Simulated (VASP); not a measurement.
Computed with PBE GGA, VASP's PBE PAW potentials (set 64) (plane waves; VASP).

VASP input:

### INCAR
```
! general
SYSTEM  = TiO2
PREC    = Accurate
ENCUT   = 400
LREAL   = Auto
LASPH   = T

! electronic loop
EDIFF   = 1E-04
NELM    = 100
ALGO    = Normal
LMAXMIX = 4

! smearing
ISMEAR  = -1
SIGMA   = 0.01

! functional
GGA     = PE

! ions
ISIF    = 2

! output
LWAVE   = F
LCHARG  = F
```

POSCAR:
```
TiO2
1
    5.1491200000     0.0000000000     0.0000000000
    0.0000000000     9.1942000000     0.0000000000
    0.0000000000     0.0000000000     5.4591200000
Ti O
8 16
Direct
  0.1379100000   0.3710300000   0.4025800000
  0.8620900000   0.6289700000   0.5974200000
  0.3620900000   0.6289700000   0.9025800000
  0.6379100000   0.3710300000   0.0974200000
  0.6379100000   0.1289700000   0.5974200000
  0.3620900000   0.8710300000   0.4025800000
  0.8620900000   0.8710300000   0.0974200000
  0.1379100000   0.1289700000   0.9025800000
  0.4647100000   0.2697100000   0.3899900000
  0.5352900000   0.7302900000   0.6100100000
  0.0352900000   0.7302900000   0.8899900000
  0.9647100000   0.2697100000   0.1100100000
  0.9647100000   0.2302900000   0.6100100000
  0.0352900000   0.7697100000   0.3899900000
  0.5352900000   0.7697100000   0.1100100000
  0.4647100000   0.2302900000   0.8899900000
  0.8166300000   0.0104800000   0.8511900000
  0.1833700000   0.9895200000   0.1488100000
  0.6833700000   0.9895200000   0.3511900000
  0.3166300000   0.0104800000   0.6488100000
  0.3166300000   0.4895200000   0.1488100000
  0.6833700000   0.5104800000   0.8511900000
  0.1833700000   0.5104800000   0.6488100000
  0.8166300000   0.4895200000   0.3511900000
```

### KPOINTS
```
Automatic mesh
0
Gamma
5 3 5
0 0 0
```

POTCAR, in this order: Ti_sv O (PBE.64 set). Program: vasp_std.

At this cut-off the stress carries a Pulay error, which pulls relaxed volumes low.

### Question
Estimate the energy per atom (σ→0), pressure, largest force, band gap (on the k-mesh).

### Answer

energy per atom (σ→0): -8.969 eV/atom
band gap (on the k-mesh): 2.28 eV
pressure: -1.90 GPa
largest force: 0.107 eV/Å

**OSZICAR**
```
...
DAV:   8    -0.216067391436E+03   -0.15337E+00   -0.17321E+01  5654   0.197E+01    0.860E+00
DAV:   9    -0.215254106126E+03    0.81329E+00   -0.83516E+00  5760   0.130E+01    0.254E+00
DAV:  10    -0.215249427896E+03    0.46782E-02   -0.64440E-01  6273   0.315E+00    0.552E-01
DAV:  11    -0.215245425735E+03    0.40022E-02   -0.52029E-02  5712   0.904E-01    0.201E-01
DAV:  12    -0.215245920697E+03   -0.49496E-03   -0.28734E-03  5685   0.236E-01    0.105E-01
DAV:  13    -0.215245903542E+03    0.17154E-04   -0.11898E-03  4952   0.129E-01    0.410E-02
DAV:  14    -0.215245889464E+03    0.14078E-04   -0.13449E-04  2829   0.603E-02
   1 F= -.21524589E+03 E0= -.21524589E+03  d E =-.328503E-15
```

The structure is brookite TiO2 (space group Pbca), taken from a computed database. The cell was not relaxed at this level. The run is one of a series of settings (EDIFF = 1E-04 against the base run), some of them coarse on purpose.
